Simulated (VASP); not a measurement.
# Input and output of a VASP PBE single-point calculation on LaAs (strained rocksalt)

INCAR

```
LELF = .TRUE.
LASPH = .TRUE.
NELM = 120
NBANDS = 15
LREAL = .FALSE.
IBRION = -1
LWAVE = .FALSE.
LCHARG = .TRUE.
ISMEAR = -1
PREC = Accurate
SIGMA = 0.02
NSW = 0
ISIF = 2
ENCUT = 520
EDIFF = 1E-7
GGA = PE
```

KPOINTS

```
KPOINTS created by Atomic Simulation Environment
0
Gamma
8 8 8
0 0 0
```

KPOINTS_OPT

```
special points
7
Reciprocal
0.0000000000 0.0000000000 0.0000000000 1
0.5000000000 0.0000000000 0.5000000000 1
0.6250000000 0.2500000000 0.6250000000 1
0.3750000000 0.3750000000 0.7500000000 1
0.5000000000 0.5000000000 0.5000000000 1
0.5000000000 0.2500000000 0.7500000000 1
0.5000000000 0.5000000000 0.0000000000 1
```

POSCAR

```
La As
 1.0000000000000000
     0.0000000000000000    3.1994327243999998    3.0705375704000000
     3.1994327243999998    0.0000000000000000    3.0705375704000000
     3.1994327243999998    3.1994327243999998    0.0000000000000000
 La  As
   1   1
Cartesian
  0.0000000000000000  0.0000000000000000  0.0000000000000000
  3.1994327243999994  3.1994327243999994  3.0705375703999995
```

VASP ran with the recommended PBE PAW datasets (16 valence electrons in the cell).

Command

```
mpirun -np 1 vasp_std
```

OSZICAR

```
N       E                     dE             d eps       ncg     rms          rms(c)
DAV:   1     0.128873708452E+03    0.12887E+03   -0.56195E+03  1778   0.132E+03
DAV:   2     0.115651978370E+01   -0.12772E+03   -0.11696E+03  2251   0.192E+02
DAV:   3    -0.122429273617E+02   -0.13399E+02   -0.12746E+02  2531   0.984E+01
DAV:   4    -0.128405907260E+02   -0.59766E+00   -0.59514E+00  3217   0.164E+01
DAV:   5    -0.128686213832E+02   -0.28031E-01   -0.28024E-01  2345   0.276E+00    0.321E+00
DAV:   6    -0.126319215044E+02    0.23670E+00   -0.90713E-01  3069   0.418E+00    0.189E+00
DAV:   7    -0.126323007057E+02   -0.37920E-03   -0.10050E-01  2783   0.201E+00    0.920E-01
DAV:   8    -0.126426466185E+02   -0.10346E-01   -0.29853E-02  2897   0.166E+00    0.236E-01
DAV:   9    -0.126427932088E+02   -0.14659E-03   -0.35994E-03  3025   0.777E-01    0.109E-01
DAV:  10    -0.126427617189E+02    0.31490E-04   -0.15172E-04  2802   0.104E-01    0.702E-02
DAV:  11    -0.126427440715E+02    0.17647E-04   -0.10580E-04  3406   0.824E-02    0.102E-02
DAV:  12    -0.126427424421E+02    0.16294E-05   -0.11173E-05  2538   0.173E-02    0.244E-03
DAV:  13    -0.126427425381E+02   -0.95979E-07   -0.27652E-06  3150   0.122E-02    0.160E-03
DAV:  14    -0.126427425267E+02    0.11354E-07   -0.82893E-08  1312   0.233E-03
   1 F= -.12642743E+02 E0= -.12642607E+02  d E =-.271081E-03
       N       E                     dE             ncg
DAV:   1     0.193554967403E+04   -0.28978E+04      210
DAV:   2     0.104257180013E+04   -0.89298E+03      280
DAV:   3     0.943960759111E+03   -0.98611E+02      293
DAV:   4     0.939213256704E+03   -0.47475E+01      369
DAV:   5     0.939040968138E+03   -0.17229E+00      284
DAV:   6     0.939030853410E+03   -0.10115E-01      362
DAV:   7     0.939030655106E+03   -0.19830E-03      268
DAV:   8     0.939030636319E+03   -0.18787E-04      362
DAV:   9     0.939030635710E+03   -0.60902E-06      260
DAV:  10     0.939030635647E+03   -0.62745E-07      257
```

From OUTCAR

```
k-points           NKPTS =     59   k-points in BZ     NKDIM =     59   number of bands    NBANDS=     15

   NELECT =      16.0000    total number of electrons

   dimension x,y,z NGX =    36 NGY =   36 NGZ =   36
   dimension x,y,z NGXF=    72 NGYF=   72 NGZF=   72

  energy-cutoff  :      520.00
  volume of cell :       62.86
      direct lattice vectors                 reciprocal lattice vectors
     0.000000000  3.199432724  3.070537570    -0.156277704  0.156277704  0.162837936
     3.199432724  0.000000000  3.070537570     0.156277704 -0.156277704  0.162837936
     3.199432724  3.199432724  0.000000000     0.156277704  0.156277704 -0.162837936

 k-points in reciprocal lattice and weights: KPOINTS created by Atomic Simulation Env
   0.00000000  0.00000000  0.00000000       0.002
   0.12500000 -0.00000000  0.00000000       0.016
   0.25000000 -0.00000000  0.00000000       0.016
   0.37500000  0.00000000  0.00000000       0.016
   0.50000000 -0.00000000  0.00000000       0.008
   0.12500000  0.12500000  0.00000000       0.004
   0.25000000  0.12500000  0.00000000       0.016
   0.37500000  0.12500000  0.00000000       0.016
   ...

 E-fermi :   5.3989

 k-point     1 :       0.0000    0.0000    0.0000
  band No.  band energies     occupation
      1     -26.9833      2.00000
      2     -10.5372      2.00000
      3     -10.5370      2.00000
      4     -10.5370      2.00000
      5      -4.3445      2.00000
      6       5.4079      0.77819
      7       5.4079      0.77819
      8       5.5147      0.00611
      9       6.9102      0.00000
     10       6.9102      0.00000
     11       7.1949      0.00000
     12       7.5257      0.00000
     13       7.6547      0.00000
     14       7.6978      0.00000
     15       7.9220      0.00000

 k-point     2 :       0.1250   -0.0000    0.0000
  band No.  band energies     occupation
      1     -26.9797      2.00000
      2     -10.6062      2.00000
      3     -10.5429      2.00000
      4     -10.5393      2.00000
      5      -4.1953      2.00000
      6       4.7180      2.00000
      7       5.0130      2.00000
      8       5.0866      2.00000
      9       6.9463      0.00000
     10       7.0937      0.00000
     11       7.2574      0.00000
     12       7.6906      0.00000
     13       7.7458      0.00000
     14       7.8064      0.00000
     15       7.9291      0.00000

 k-point     3 :       0.2500   -0.0000    0.0000
  band No.  band energies     occupation
      1     -26.9708      2.00000
      2     -10.7644      2.00000
      3     -10.5572      2.00000
      4     -10.5444      2.00000
      5      -3.8274      2.00000
      6       3.5792      2.00000
      7       4.3859      2.00000
      8       4.4253      2.00000
      9       7.0382      0.00000
     10       7.4230      0.00000
     11       7.4880      0.00000
     12       7.7971      0.00000
     13       7.8277      0.00000
     14       7.8400      0.00000
     15       7.9332      0.00000

 k-point     4 :       0.3750    0.0000    0.0000
  band No.  band energies     occupation
      1     -26.9618      2.00000
      2     -10.9121      2.00000
      3     -10.5713      2.00000
      4     -10.5494      2.00000
      5      -3.4394      2.00000
      6       2.7074      2.00000
      7       3.9427      2.00000
      8       3.9532      2.00000
      9       7.2873      0.00000
     10       7.5948      0.00000
     11       7.6130      0.00000
     12       7.8172      0.00000
     13       7.8469      0.00000
     14       7.8776      0.00000
     15       7.9369      0.00000

 k-point     5 :       0.5000   -0.0000    0.0000
  band No.  band energies     occupation
      1     -26.9581      2.00000
      2     -10.9706      2.00000
      3     -10.5771      2.00000
      4     -10.5515      2.00000
      5      -3.2690      2.00000
      6       2.3785      2.00000
      7       3.7874      2.00000
      8       3.7877      2.00000
      9       7.4357      0.00000
     10       7.6325      0.00000
     11       7.6419      0.00000
     12       7.8229      0.00000
     13       7.8486      0.00000
     14       7.8897      0.00000
     15       7.9385      0.00000

 k-point     6 :       0.1250    0.1250    0.0000
  band No.  band energies     occupation
      1     -26.9780      2.00000
      2     -10.6097      2.00000
      3     -10.5570      2.00000
      4     -10.5570      2.00000
      5      -4.1237      2.00000
      6       4.3148      2.00000
      7       5.1487      1.99999
      8       5.1487      1.99999
      9       6.7079      0.00000
     10       7.3453      0.00000
     11       7.3453      0.00000
     12       7.6662      0.00000
     13       7.7022      0.00000
     14       7.7278      0.00000
     15       7.9702      0.00000

 k-point     7 :       0.2500    0.1250    0.0000
  band No.  band energies     occupation
      1     -26.9705      2.00000
      2     -10.7285      2.00000
      3     -10.5771      2.00000
      4     -10.5619      2.00000
      5      -3.8572      2.00000
      6       3.5686      2.00000
      7       4.6164      2.00000
      8       4.7615      2.00000
      9       6.6343      0.00000
     10       7.5239      0.00000
     11       7.5627      0.00000
     12       7.7347      0.00000
     13       7.7767      0.00000
     14       7.8220      0.00000
     15       7.9574      0.00000

 k-point     8 :       0.3750    0.1250    0.0000
  band No.  band energies     occupation
      1     -26.9616      2.00000
      2     -10.8668      2.00000
      3     -10.5913      2.00000
      4     -10.5703      2.00000
      5      -3.5489      2.00000
      6       2.9642      2.00000
      7       4.0454      2.00000
      8       4.2632      2.00000
      9       6.9149      0.00000
     10       7.6171      0.00000
     11       7.6440      0.00000
     12       7.7931      0.00000
     13       7.8177      0.00000
     14       7.8718      0.00000
     15       7.9362      0.00000

 k-point     9 :       0.5000    0.1250    0.0000
  band No.  band energies     occupation
      1     -26.9565      2.00000
      2     -10.9393      2.00000
      3     -10.5915      2.00000
      4     -10.5856      2.00000
      5      -3.3792      2.00000
      6       2.6316      2.00000
      7       3.8780      2.00000
      8       3.9373      2.00000
      9       7.3090      0.00000
     10       7.6155      0.00000
     11       7.6434      0.00000
     12       7.8195      0.00000
     13       7.8292      0.00000
     14       7.8864      0.00000
     15       7.9294      0.00000

 k-point    10 :      -0.3750    0.1250    0.0000
  band No.  band energies     occupation
      1     -26.9582      2.00000
      2     -10.9101      2.00000
      3     -10.5984      2.00000
      4     -10.5776      2.00000
      5      -3.4536      2.00000
      6       2.7087      2.00000
      7       3.8744      2.00000
      8       4.0958      2.00000
      9       7.3411      0.00000
     10       7.5767      0.00000
     11       7.6160      0.00000
     12       7.8256      0.00000
     13       7.8312      0.00000
     14       7.8797      0.00000
     15       7.9312      0.00000

 k-point    11 :      -0.2500    0.1250    0.0000
  band No.  band energies     occupation
      1     -26.9657      2.00000
      2     -10.7960      2.00000
      3     -10.5986      2.00000
      4     -10.5576      2.00000
      5      -3.7249      2.00000
      6       3.1987      2.00000
      7       4.0868      2.00000
      8       4.5673      2.00000
      9       7.0902      0.00000
     10       7.3883      0.00000
     11       7.6509      0.00000
     12       7.8200      0.00000
     13       7.8258      0.00000
     14       7.8466      0.00000
     15       7.9385      0.00000

 k-point    12 :      -0.1250    0.1250    0.0000
  band No.  band energies     occupation
      1     -26.9746      2.00000
      2     -10.6667      2.00000
      3     -10.5764      2.00000
      4     -10.5432      2.00000
      5      -4.0306      2.00000
      6       3.9654      2.00000
      7       4.5250      2.00000
      8       5.0554      2.00000
      9       6.9352      0.00000
     10       7.1288      0.00000
     11       7.5936      0.00000
     12       7.7632      0.00000
     13       7.8030      0.00000
     14       7.8265      0.00000
     15       7.9486      0.00000

 k-point    13 :       0.2500    0.2500    0.0000
  band No.  band energies     occupation
      1     -26.9651      2.00000
      2     -10.7427      2.00000
      3     -10.6054      2.00000
      4     -10.6054      2.00000
      5      -3.8077      2.00000
      6       3.3361      2.00000
      7       4.9353      2.00000
      8       4.9353      2.00000
      9       6.0310      0.00000
     10       7.6838      0.00000
     11       7.6882      0.00000
     12       7.6882      0.00000
     13       7.7055      0.00000
     14       7.8392      0.00000
     15       8.0831      0.00000

 ...

  Total       -1.7456888     -1.7456888     -0.0906352      0.0000000      0.0000000      0.0000000
  in kB      -44.4925232    -44.4925232     -2.3100263      0.0000000      0.0000000      0.0000000
  external PRESSURE =     -30.4316909 kB  Pullay stress =       0.0000000 kB

 POSITION                                       TOTAL-FORCE (eV/Angst)
 -----------------------------------------------------------------------------------
      0.00000      0.00000      0.00000         0.000000      0.000000      0.000000
      3.19943      3.19943      3.07054         0.000000      0.000000     -0.000000
 -----------------------------------------------------------------------------------
    total drift:                                0.000000      0.000000      0.000000

  FREE ENERGIE OF THE ION-ELECTRON SYSTEM (eV)
  ---------------------------------------------------
  free  energy   TOTEN  =       -12.6427425267 eV

  energy  without entropy=      -12.6424714458  energy(sigma->0) =      -12.64260699
```

```yaml
gap_between_bands_v_and_c: -0.15 eV (bands overlap: a metal)
least_direct_gap: 0.17 eV
pressure: -3.0 GPa
```

Band v is the last that the valence electrons fill when counted band by band, and c is the next.

The run took about 2.3 min on one core of a shared host (Intel Xeon Platinum 8488C) and held 0.25 GiB at most.
